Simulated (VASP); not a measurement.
These are PBE GGA, VASP's PBE PAW potentials (set 64) (plane waves; VASP) values and carry that method's errors.

VASP input:

**POSCAR**
```
Ga35MgN36
1
    4.8683178927    -8.4321738171     0.0000000000
    4.8683178927     8.4321738171     0.0000000000
    0.0000000000     0.0000000000    10.5562839806
Ga N Mg
35 36 1
Direct
  0.2222220000   0.1111110000   0.2500000000
  0.1111110000   0.2222220000   0.0000000000
  0.2222220000   0.1111110000   0.7500000000
  0.1075820000   0.2211740000   0.4992540000
  0.2161800000   0.4414330000   0.2457970000
  0.1111110000   0.5555560000   0.0000000000
  0.2260990000   0.4435850000   0.7485860000
  0.1102450000   0.5540330000   0.5045960000
  0.2222220000   0.7777780000   0.2500000000
  0.1111110000   0.8888890000   0.0000000000
  0.2222220000   0.7777780000   0.7500000000
  0.1111110000   0.8888890000   0.5000000000
  0.5555560000   0.1111110000   0.2500000000
  0.4444440000   0.2222220000   0.0000000000
  0.5555560000   0.1111110000   0.7500000000
  0.4461440000   0.2185300000   0.4976840000
  0.5575120000   0.4476160000   0.2539430000
  0.4444440000   0.5555560000   0.0000000000
  0.5498240000   0.4400290000   0.7534860000
  0.5602940000   0.7819460000   0.2489580000
  0.4444440000   0.8888890000   0.0000000000
  0.5493940000   0.7740510000   0.7528080000
  0.4446970000   0.8860930000   0.4977150000
  0.8888890000   0.1111110000   0.2500000000
  0.7777780000   0.2222220000   0.0000000000
  0.8888890000   0.1111110000   0.7500000000
  0.7777780000   0.2222220000   0.5000000000
  0.8888890000   0.4444440000   0.2500000000
  0.7777780000   0.5555560000   0.0000000000
  0.8888890000   0.4444440000   0.7500000000
  0.7758290000   0.5530480000   0.4974090000
  0.8888890000   0.7777780000   0.2500000000
  0.7777780000   0.8888890000   0.0000000000
  0.8888890000   0.7777780000   0.7500000000
  0.7772860000   0.8904000000   0.5000870000
  0.2222220000   0.1111110000   0.4385000000
  0.1111110000   0.2222220000   0.1885000000
  0.2222220000   0.1111110000   0.9385000000
  0.1111110000   0.2222220000   0.6885000000
  0.2230530000   0.4445900000   0.4340300000
  0.1111110000   0.5555560000   0.1885000000
  0.2222220000   0.4444440000   0.9385000000
  0.1111110000   0.5555560000   0.6885000000
  0.2222220000   0.7777780000   0.4385000000
  0.1111110000   0.8888890000   0.1885000000
  0.2222220000   0.7777780000   0.9385000000
  0.1111110000   0.8888890000   0.6885000000
  0.5555560000   0.1111110000   0.4385000000
  0.4444440000   0.2222220000   0.1885000000
  0.5555560000   0.1111110000   0.9385000000
  0.4444440000   0.2222220000   0.6885000000
  0.5519610000   0.4441200000   0.4357410000
  0.4444440000   0.5555560000   0.1885000000
  0.5555560000   0.4444440000   0.9385000000
  0.4470490000   0.5578830000   0.6904340000
  0.5553230000   0.7724720000   0.4391340000
  0.4444440000   0.8888890000   0.1885000000
  0.5555560000   0.7777780000   0.9385000000
  0.4444440000   0.8888890000   0.6885000000
  0.8888890000   0.1111110000   0.4385000000
  0.7777780000   0.2222220000   0.1885000000
  0.8888890000   0.1111110000   0.9385000000
  0.7777780000   0.2222220000   0.6885000000
  0.8888890000   0.4444440000   0.4385000000
  0.7777780000   0.5555560000   0.1885000000
  0.8888890000   0.4444440000   0.9385000000
  0.7777780000   0.5555560000   0.6885000000
  0.8888890000   0.7777780000   0.4385000000
  0.7777780000   0.8888890000   0.1885000000
  0.8888890000   0.7777780000   0.9385000000
  0.7777780000   0.8888890000   0.6885000000
  0.4397140000   0.5552520000   0.4992920000
```

### INCAR
```
! general
SYSTEM  = Ga35MgN36
PREC    = Normal
ENCUT   = 400
LREAL   = Auto
LASPH   = T
ISYM    = 0
NELECT  = 284.0

! electronic loop
EDIFF   = 1E-5
NELM    = 100
NELMIN  = 4
ALGO    = Fast
LMAXMIX = 4

! smearing
ISMEAR  = 0
SIGMA   = 0.05

! functional
GGA     = PE

! ions
IBRION  = 2
NSW     = 60
ISIF    = 2
EDIFFG  = -0.03

! output
LWAVE   = F
LCHARG  = F
```

KPOINTS:
```
Automatic mesh
0
Gamma
1 1 1
0 0 0
```

POTCAR, in this order: Ga N Mg (PBE.64 set). Program: vasp_gam.

The resulting files:

OSZICAR:
```
...
RMM:   7    -0.438677875067E+03   -0.34806E-05   -0.75583E-05   331   0.165E-02
   4 F= -.43867788E+03 E0= -.43864185E+03  d E =-.493494E-01
       N       E                     dE             d eps       ncg     rms          rms(c)
DAV:   1    -0.438679458561E+03   -0.15870E-02   -0.54082E-01   428   0.181E+00    0.141E-01
RMM:   2    -0.438680166365E+03   -0.70780E-03   -0.89411E-03   358   0.205E-01    0.811E-02
RMM:   3    -0.438680228635E+03   -0.62270E-04   -0.14377E-03   388   0.756E-02    0.704E-02
RMM:   4    -0.438680144917E+03    0.83718E-04   -0.19523E-04   359   0.306E-02    0.348E-02
RMM:   5    -0.438680123807E+03    0.21110E-04   -0.16418E-04   346   0.249E-02    0.858E-03
RMM:   6    -0.438680125514E+03   -0.17074E-05   -0.22121E-05   225   0.103E-02
   5 F= -.43868013E+03 E0= -.43864414E+03  d E =-.515999E-01
       N       E                     dE             d eps       ncg     rms          rms(c)
DAV:   1    -0.438686317009E+03   -0.61932E-02   -0.24635E+00   364   0.395E+00    0.268E-01
RMM:   2    -0.438689563467E+03   -0.32465E-02   -0.39960E-02   358   0.425E-01    0.136E-01
RMM:   3    -0.438689998803E+03   -0.43534E-03   -0.67186E-03   392   0.160E-01    0.131E-01
RMM:   4    -0.438689739517E+03    0.25929E-03   -0.78883E-04   374   0.608E-02    0.729E-02
RMM:   5    -0.438689617356E+03    0.12216E-03   -0.71875E-04   358   0.528E-02    0.209E-02
RMM:   6    -0.438689616993E+03    0.36324E-06   -0.95661E-05   349   0.216E-02
   6 F= -.43868962E+03 E0= -.43865363E+03  d E =-.949148E-02
       N       E                     dE             d eps       ncg     rms          rms(c)
DAV:   1    -0.438689740643E+03   -0.12329E-03   -0.19475E-01   396   0.111E+00    0.779E-02
RMM:   2    -0.438690014618E+03   -0.27397E-03   -0.32777E-03   358   0.122E-01    0.403E-02
RMM:   3    -0.438690054244E+03   -0.39626E-04   -0.56757E-04   396   0.464E-02    0.391E-02
RMM:   4    -0.438690032758E+03    0.21486E-04   -0.63855E-05   299   0.176E-02    0.220E-02
RMM:   5    -0.438690023658E+03    0.90999E-05   -0.61922E-05   321   0.156E-02
   7 F= -.43869002E+03 E0= -.43865405E+03  d E =-.989814E-02
       N       E                     dE             d eps       ncg     rms          rms(c)
DAV:   1    -0.438691579962E+03   -0.15472E-02   -0.48260E-01   364   0.178E+00    0.127E-01
RMM:   2    -0.438692241301E+03   -0.66134E-03   -0.80542E-03   358   0.198E-01    0.575E-02
RMM:   3    -0.438692334223E+03   -0.92922E-04   -0.13708E-03   396   0.745E-02    0.471E-02
RMM:   4    -0.438692317531E+03    0.16692E-04   -0.16513E-04   381   0.276E-02    0.345E-02
RMM:   5    -0.438692295242E+03    0.22290E-04   -0.86106E-05   351   0.199E-02    0.117E-02
RMM:   6    -0.438692295229E+03    0.13066E-07   -0.18648E-05   218   0.954E-03
   8 F= -.43869230E+03 E0= -.43865620E+03  d E =-.227157E-02
       N       E                     dE             d eps       ncg     rms          rms(c)
DAV:   1    -0.438692326856E+03   -0.31615E-04   -0.35060E-02   420   0.480E-01    0.355E-02
RMM:   2    -0.438692378433E+03   -0.51577E-04   -0.60754E-04   358   0.545E-02    0.163E-02
RMM:   3    -0.438692386227E+03   -0.77940E-05   -0.10382E-04   326   0.206E-02    0.136E-02
RMM:   4    -0.438692384966E+03    0.12617E-05   -0.12250E-05   213   0.775E-03
   9 F= -.43869238E+03 E0= -.43865625E+03  d E =-.236131E-02
       N       E                     dE             d eps       ncg     rms          rms(c)
DAV:   1    -0.438693172002E+03   -0.78577E-03   -0.31132E-01   364   0.141E+00    0.947E-02
RMM:   2    -0.438693543829E+03   -0.37183E-03   -0.47645E-03   358   0.154E-01    0.464E-02
RMM:   3    -0.438693600941E+03   -0.57112E-04   -0.86064E-04   398   0.585E-02    0.385E-02
RMM:   4    -0.438693589128E+03    0.11814E-04   -0.11030E-04   356   0.216E-02    0.276E-02
RMM:   5    -0.438693574108E+03    0.15019E-04   -0.64924E-05   331   0.168E-02    0.717E-03
RMM:   6    -0.438693574422E+03   -0.31353E-06   -0.96313E-06   215   0.693E-03
  10 F= -.43869357E+03 E0= -.43865745E+03  d E =-.118946E-02
       N       E                     dE             d eps       ncg     rms          rms(c)
DAV:   1    -0.438693575974E+03   -0.18655E-05   -0.20553E-03   412   0.114E-01    0.857E-03
RMM:   2    -0.438693579170E+03   -0.31965E-05   -0.36623E-05   250   0.134E-02    0.459E-03
RMM:   3    -0.438693579653E+03   -0.48238E-06   -0.56015E-06   208   0.532E-03    0.370E-03
RMM:   4    -0.438693579620E+03    0.33086E-07   -0.11996E-06   151   0.233E-03
  11 F= -.43869358E+03 E0= -.43865745E+03  d E =-.119465E-02
       N       E                     dE             d eps       ncg     rms          rms(c)
DAV:   1    -0.438693911397E+03   -0.33174E-03   -0.16763E-01   364   0.105E+00    0.741E-02
RMM:   2    -0.438694147443E+03   -0.23605E-03   -0.28151E-03   358   0.117E-01    0.350E-02
RMM:   3    -0.438694185092E+03   -0.37650E-04   -0.50840E-04   401   0.443E-02    0.315E-02
RMM:   4    -0.438694173354E+03    0.11738E-04   -0.52786E-05   293   0.160E-02    0.199E-02
RMM:   5    -0.438694164774E+03    0.85800E-05   -0.36724E-05   266   0.128E-02
  12 F= -.43869416E+03 E0= -.43865800E+03  d E =-.585155E-03
       N       E                     dE             d eps       ncg     rms          rms(c)
DAV:   1    -0.438694162086E+03    0.11268E-04   -0.23309E-03   428   0.123E-01    0.107E-02
RMM:   2    -0.438694165685E+03   -0.35990E-05   -0.43319E-05   265   0.146E-02    0.468E-03
RMM:   3    -0.438694166239E+03   -0.55470E-06   -0.67494E-06   197   0.571E-03    0.326E-03
RMM:   4    -0.438694166282E+03   -0.43106E-07   -0.13754E-06   142   0.246E-03
  13 F= -.43869417E+03 E0= -.43865801E+03  d E =-.586663E-03
       N       E                     dE             d eps       ncg     rms          rms(c)
DAV:   1    -0.438694223866E+03   -0.57627E-04   -0.97162E-02   364   0.803E-01    0.578E-02
RMM:   2    -0.438694363545E+03   -0.13968E-03   -0.16601E-03   358   0.910E-02    0.262E-02
RMM:   3    -0.438694384572E+03   -0.21028E-04   -0.29189E-04   403   0.342E-02    0.223E-02
RMM:   4    -0.438694379869E+03    0.47029E-05   -0.31254E-05   252   0.125E-02
  14 F= -.43869438E+03 E0= -.43865823E+03  d E =-.213587E-03
       N       E                     dE             d eps       ncg     rms          rms(c)
DAV:   1    -0.438694381254E+03    0.33184E-05   -0.30270E-03   380   0.142E-01    0.118E-02
RMM:   2    -0.438694386736E+03   -0.54820E-05   -0.64663E-05   302   0.176E-02    0.586E-03
RMM:   3    -0.438694387093E+03   -0.35748E-06   -0.80553E-06   212   0.617E-03    0.391E-03
RMM:   4    -0.438694386949E+03    0.14429E-06   -0.11181E-06   152   0.239E-03
  15 F= -.43869439E+03 E0= -.43865823E+03  d E =-.220667E-03
       N       E                     dE             d eps       ncg     rms          rms(c)
DAV:   1    -0.438694361470E+03    0.25624E-04   -0.88061E-02   364   0.766E-01    0.543E-02
RMM:   2    -0.438694486956E+03   -0.12549E-03   -0.14940E-03   358   0.860E-02    0.237E-02
RMM:   3    -0.438694504001E+03   -0.17045E-04   -0.24824E-04   393   0.323E-02    0.173E-02
RMM:   4    -0.438694501947E+03    0.20539E-05   -0.31635E-05   255   0.123E-02
  16 F= -.43869450E+03 E0= -.43865840E+03  d E =-.114998E-03
       N       E                     dE             d eps       ncg     rms          rms(c)
DAV:   1    -0.438694522322E+03   -0.18322E-04   -0.78247E-03   364   0.229E-01    0.166E-02
RMM:   2    -0.438694534976E+03   -0.12653E-04   -0.14305E-04   357   0.263E-02    0.891E-03
RMM:   3    -0.438694536286E+03   -0.13106E-05   -0.20865E-05   237   0.974E-03    0.717E-03
RMM:   4    -0.438694535586E+03    0.70010E-06   -0.31515E-06   203   0.388E-03
  17 F= -.43869454E+03 E0= -.43865840E+03  d E =-.148637E-03
```

File OUTCAR:
```
------------------------ aborting loop because EDIFF is reached ----------------------------------------
  FORCE on cell =-STRESS in cart. coord.  units (eV):
  Direction    XX          YY          ZZ          XY          YZ          ZX
  --------------------------------------------------------------------------------------
  Total      -31.8232093    -31.3554460    -39.1569251     -0.0437846      0.0129065     -0.0218806
  in kB      -58.8294811    -57.9647577    -72.3868407     -0.0809418      0.0238594     -0.0404492
  external PRESSURE =     -63.0603598 kB  Pullay stress =       0.0000000 kB
  volume of cell :      866.68
      direct lattice vectors                 reciprocal lattice vectors
     4.868317893 -8.432173817  0.000000000     0.102704879 -0.059296690  0.000000000
     4.868317893  8.432173817  0.000000000     0.102704879  0.059296690  0.000000000
     0.000000000  0.000000000 10.556283981     0.000000000  0.000000000  0.094730305
  FREE ENERGIE OF THE ION-ELECTRON SYSTEM (eV)
  ---------------------------------------------------
  free  energy   TOTEN  =      -438.6945355863 eV

  energy  without entropy=     -438.6222696635  energy(sigma->0) =     -438.65840262

 reached required accuracy - stopping structural energy minimisation
```
(Selected blocks of OUTCAR.)

**CONTCAR**
```
Ga35MgN36
   1.00000000000000
     4.8683178927000004   -8.4321738171000007    0.0000000000000000
     4.8683178927000004    8.4321738171000007    0.0000000000000000
     0.0000000000000000    0.0000000000000000   10.5562839805999999
  Ga              N               Mg
    35    36     1
Direct
     0.2220653585199623    0.1108894263483257    0.2499670805011822
     0.1108439287682274    0.2216909345847269    0.9996373601886078
     0.2220802455546610    0.1110072238221589    0.7498411480565993
     0.1107094481863235    0.2223399136960315    0.4999755678724718
     0.2202040282805354    0.4434042561608256    0.2503251683244127
     0.1107848295952346    0.5557368459458533    0.9996231712410378
     0.2230293592536183    0.4446546395264155    0.7507461285114325
     0.1106342654742391    0.5543483611601201    0.5000739296813734
     0.2221497371230418    0.7777314138146545    0.2501307463986367
     0.1110273642159048    0.8887526766172557    0.9996423664485965
     0.2220564365966285    0.7773322420307370    0.7498665600884883
     0.1108796844690483    0.8886367799641030    0.5000701549304337
     0.5553900860473755    0.1109306806014960    0.2501934223362389
     0.4440550876866594    0.2216423102977567    0.9996697098758028
     0.5555359250222127    0.1108586988134710    0.7502576065405002
     0.4447360060033064    0.2225508711158289    0.5001408501862522
     0.5561881882005492    0.4433507464690651    0.2503833277771031
     0.4441926038994033    0.5553788458384514    0.9999301579593626
     0.5545632888045317    0.4447550808948307    0.7508360571672660
     0.5563304873350087    0.7794634449746892    0.2505085021458222
     0.4441222593501409    0.8889410004227771    0.9995657161130662
     0.5545631878448982    0.7758743033999408    0.7507540653645928
     0.4448750239626362    0.8885773812398300    0.5002194613218559
     0.8887818975371909    0.1110099983078529    0.2501357110181666
     0.7777227554507624    0.2221145144703975    0.0002952912440157
     0.8885663601052732    0.1108623898261300    0.7501083142198163
     0.7775037769626111    0.2219376953864535    0.4998713707186954
     0.8886027857772368    0.4443400883107896    0.2501862420195897
     0.7780521169610837    0.5557471842494934    0.9996842352102839
     0.8884787700455470    0.4440125766176086    0.7502687541041831
     0.7766442906249593    0.5544791689107896    0.5002211206008044
     0.8888213499749990    0.7777180372333848    0.2501209638651259
     0.7781604050841382    0.8890040054236765    0.9996729115494722
     0.8885160740499232    0.7774200837382566    0.7499583217811239
     0.7767252325329635    0.8884361046873015    0.5001566870923552
     0.2219997314093168    0.1108517037014990    0.4383896072641461
     0.1106074413294304    0.2212285561936738    0.1876196198845698
     0.2219746049136504    0.1107717174424752    0.9379143654099369
     0.1107634082836046    0.2218356357028171    0.6883854680607161
     0.2125995561255073    0.4393660185687366    0.4356466629689445
     0.1105300256010523    0.5559379135520816    0.1876837628870921
     0.2212434464448503    0.4439310551072693    0.9394775714012596
     0.1106216457279426    0.5551438494707515    0.6884708453012175
     0.2219755101806496    0.7773420117024715    0.4385442320314234
     0.1109518001161876    0.8887090502746330    0.1881830806113387
     0.2220621249131147    0.7777152599152201    0.9379563843730800
     0.1108937844224112    0.8885875845214004    0.6882420093157404
     0.5551621549980401    0.1107396294710320    0.4383173619134342
     0.4438492176668292    0.2211881370882980    0.1875830420614517
     0.5557676218830068    0.1111136252946606    0.9383118982201409
     0.4442742848135665    0.2218670585380471    0.6885423070165908
     0.5596750266727779    0.4395834916517145    0.4357532065329315
     0.4442199622765933    0.5553904305525689    0.1890830872486170
     0.5557315060089183    0.4439379806191210    0.9395513460084159
     0.4440024197896443    0.5550501383274355    0.6948273094300906
     0.5597251901573661    0.7864463420958062    0.4357888748462541
     0.4438959809140331    0.8890992622131744    0.1876272941151777
     0.5558014291106478    0.7782899000888173    0.9394704175780062
     0.4443042664600202    0.8885905060664667    0.6886068503345121
     0.8885164881788608    0.1106723006127057    0.4382307588444708
     0.7776222161244114    0.2221231154608854    0.1886472871067481
     0.8886462479001760    0.1111266049886264    0.9382248411782728
     0.7775690655429761    0.2219428163976462    0.6881562007538267
     0.8884789582883285    0.4441893039636294    0.4382554109441908
     0.7783148894186039    0.5559082625813568    0.1876828275264631
     0.8885838479473671    0.4440736728245098    0.9383434904687384
     0.7774425365888631    0.5552127445997589    0.6886115486604908
     0.8884839806919853    0.7773879372845831    0.4385549115486962
     0.7784232329861193    0.8891157147555894    0.1876794846777617
     0.8889610642299419    0.7777602252774399    0.9380369444018223
     0.7775011891608781    0.8885581388988271    0.6885220462827034
     0.4438614974214772    0.5550933792927920    0.4989934603358978
```

**OUTCAR**
```
 val. band max:        2.5147716596   @ k =   0.0000   0.0000   0.0000

 cond. band min:       2.5408673108   @ k =   0.0000   0.0000   0.0000


 Fermi energy:         2.5163289039

 k-point     1 :       0.0000    0.0000    0.0000
  band No.  band energies     occupation
      1     -12.9256      2.00000
      2     -12.0843      2.00000
      3     -12.0655      2.00000
      4     -11.7094      2.00000
      5     -11.7054      2.00000
      6     -11.7049      2.00000
      7     -11.6651      2.00000
      8     -11.6644      2.00000
      9     -11.5217      2.00000
     10     -11.0582      2.00000
     11     -11.0561      2.00000
     12     -11.0556      2.00000
     13     -11.0461      2.00000
     14     -11.0381      2.00000
     15     -11.0377      2.00000
     16     -11.0264      2.00000
     17     -11.0262      2.00000
     18     -10.9775      2.00000
     19     -10.9762      2.00000
     20     -10.9490      2.00000
     21     -10.8156      2.00000
     22     -10.6570      2.00000
     23     -10.3342      2.00000
     24     -10.3254      2.00000
     25     -10.3245      2.00000
     26     -10.3140      2.00000
     27     -10.2930      2.00000
     28     -10.2679      2.00000
     29     -10.2662      2.00000
     30     -10.2050      2.00000
     31     -10.1986      2.00000
     32     -10.1975      2.00000
     33     -10.1355      2.00000
     34     -10.0793      2.00000
     35     -10.0784      2.00000
     36     -10.0143      2.00000
     37      -4.0541      2.00000
     38      -3.3595      2.00000
     39      -3.3301      2.00000
     40      -3.3295      2.00000
     41      -3.2875      2.00000
     42      -3.1474      2.00000
     43      -3.1382      2.00000
     44      -3.1377      2.00000
     45      -3.1268      2.00000
     46      -3.1266      2.00000
     47      -2.9659      2.00000
     48      -2.8133      2.00000
     49      -2.8038      2.00000
     50      -2.8014      2.00000
     51      -2.8009      2.00000
...
```

At this cut-off the stress carries a Pulay error, which pulls relaxed volumes low. The cell is charged, with a uniform compensating background. The lines "val. band max" and "cond. band min" don't bound a band gap here: both levels are partly filled (1.04 and 0.49 electrons) and lie at the top of the valence states, which hold the holes left by the removed electrons. The first empty level lies at 4.28 eV. The supercell is sampled at Γ alone, which is coarse: total energies, pressure and levels can be off, energies of defects by several tenths of an eV.

The cell is a supercell with a defect, built from GaN (wurtzite): Mg_Ga, charge +3. The run is not spin-polarised, so no state with unpaired spins was tried.
